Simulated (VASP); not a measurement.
All values below come from PBEsol GGA, VASP's PBE PAW potentials (set 64) (plane waves; VASP).

VASP ran on this input.

**INCAR**
```
SYSTEM = Si2Ni
PREC = Accurate
ENCUT = 400
EDIFF = 1E-7
NELM = 100
ALGO = Normal
LREAL = .FALSE.
LASPH = .TRUE.
ISMEAR = 0
SIGMA = 0.05
GGA = PS
LMAXMIX = 4
LWAVE = .FALSE.
LCHARG = .FALSE.
LORBIT = 11
ICHARG = 11
```

**POSCAR**
```
Si2Ni
1
    0.0000000000     2.6981428345     2.6981428345
    2.6981428345     0.0000000000     2.6981428345
    2.6981428345     2.6981428345     0.0000000000
Si Ni
2 1
Direct
  0.2500000000   0.2500000000   0.2500000000
  0.7500000000   0.7500000000   0.7500000000
  0.0000000000   0.0000000000   0.0000000000
```

KPOINTS:
```
k-points along high-symmetry lines
15
Line-mode
Reciprocal
  0.000000   0.000000   0.000000 ! GAMMA
  0.500000   0.000000   0.500000 ! X

  0.500000   0.000000   0.500000 ! X
  0.625000   0.250000   0.625000 ! U

  0.375000   0.375000   0.750000 ! K
  0.000000   0.000000   0.000000 ! GAMMA

  0.000000   0.000000   0.000000 ! GAMMA
  0.500000   0.500000   0.500000 ! L

  0.500000   0.500000   0.500000 ! L
  0.500000   0.250000   0.750000 ! W

  0.500000   0.250000   0.750000 ! W
  0.500000   0.000000   0.500000 ! X
```

POTCAR, in this order: Si Ni (PBE.64 set). Program: vasp_std. Read from the step before: CHGCAR.

The run wrote:

File OSZICAR:
```
       N       E                     dE             d eps       ncg     rms          rms(c)
DAV:   1     0.600046232835E+02    0.60005E+02   -0.69106E+03  2364   0.116E+03
DAV:   2    -0.149825718029E+02   -0.74987E+02   -0.70843E+02  2520   0.230E+02
DAV:   3    -0.179253585105E+02   -0.29428E+01   -0.28571E+01  3011   0.511E+01
DAV:   4    -0.179715795779E+02   -0.46221E-01   -0.46161E-01  2876   0.600E+00
DAV:   5    -0.179728708541E+02   -0.12913E-02   -0.12910E-02  3057   0.969E-01
DAV:   6    -0.179729208186E+02   -0.49965E-04   -0.49965E-04  3295   0.169E-01
DAV:   7    -0.179729216489E+02   -0.83023E-06   -0.82994E-06  3041   0.175E-02
DAV:   8    -0.179729216939E+02   -0.45030E-07   -0.45133E-07  2391   0.308E-03
   1 F= -.17972922E+02 E0= -.17971930E+02  d E =-.198248E-02
```

OUTCAR:
```
 val. band max:       10.5614769702   @ k =   0.1071   0.0000   0.1071

 cond. band min:      10.5825093683   @ k =   0.2143   0.2143   0.2143



 k-point     1 :       0.0000    0.0000    0.0000
  band No.  band energies     occupation
      1      -3.4630      2.00000
      2       5.1857      2.00000
      3       5.1857      2.00000
      4       5.1857      2.00000
      5       6.8847      2.00000
      6       6.8847      2.00000
      7      10.2145      2.00000
      8      12.1575      0.00000
      9      12.1575      0.00000
     10      12.1575      0.00000
     11      12.6871      0.00000
     12      12.6871      0.00000
     13      12.6871      0.00000

 k-point     2 :       0.0357    0.0000    0.0357
  band No.  band energies     occupation
      1      -3.4377      2.00000
      2       5.1467      2.00000
      3       5.1880      2.00000
      4       5.1880      2.00000
      5       6.8694      2.00000
      6       6.8896      2.00000
      7      10.2011      2.00000
      8      11.7210      0.00000
      9      11.7210      0.00000
     10      12.2505      0.00000
     11      12.5839      0.00000
     12      13.1583      0.00000
     13      13.1583      0.00000

 k-point     3 :       0.0714    0.0000    0.0714
  band No.  band energies     occupation
      1      -3.3616      2.00000
      2       5.0354      2.00000
      3       5.1952      2.00000
      4       5.1952      2.00000
      5       6.8226      2.00000
      6       6.9042      2.00000
      7      10.1685      2.00000
      8      11.1310      0.00000
      9      11.1310      0.00000
     10      12.2661      0.00000
     11      12.5161      0.00000
     12      13.8487      0.00000
     13      13.8487      0.00000

 k-point     4 :       0.1071    0.0000    0.1071
  band No.  band energies     occupation
      1      -3.2351      2.00000
      2       4.8662      2.00000
      3       5.2080      2.00000
      4       5.2080      2.00000
...
```

The density is held fixed in this step, so its total energy and stress have no physical meaning. The compound is a metal in this run: the printed "val. band max" and "cond. band min" are only the highest filled and lowest empty levels among the sampled k-points, not the edges of a band gap. The occupations follow from filling the levels on this path alone, so the Fermi level should be taken from the self-consistent run on a uniform mesh.

The structure comes from a measured Si2Ni entry (Fm-3m) of the Crystallography Open Database, whose conditions weren't checked. It was relaxed first. The run is not spin-polarised, so no magnetic state was tried.
